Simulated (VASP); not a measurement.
Given:

```yaml
crystal:
  lattice:
    - [3.94786, 0.00000, 0.00000]
    - [0.00000, 3.94786, 0.00000]
    - [0.00000, 0.00000, 3.94786]
  atoms:
    - { symbol: Na, position: [0.00000, 0.00000, 0.00000] }
    - { symbol: Ta, position: [0.50000, 0.50000, 0.50000] }
    - { symbol: O, position: [0.50000, 0.00000, 0.50000] }
    - { symbol: O, position: [0.00000, 0.50000, 0.50000] }
    - { symbol: O, position: [0.50000, 0.50000, 0.00000] }
```

Computed with r2SCAN meta-GGA, VASP's PBE PAW potentials (set 64) (plane waves; VASP). Settings: 520 eV cut-off, 5×5×5 Γ-centred mesh, Gaussian smearing of 0.050 eV, potentials Na_pv Ta_pv O.

Question: Predict the energy per atom (σ→0).

Answer: 
```yaml
energy per atom (σ→0): -16.892 eV/atom
```

Only differences to runs with the same potentials and settings are physical.

The structure comes from a computed database's NaTaO3 entry (Pm-3m); how it stands against other phases isn't given here. The cell was not relaxed at this level. The start is the result of an earlier pass.
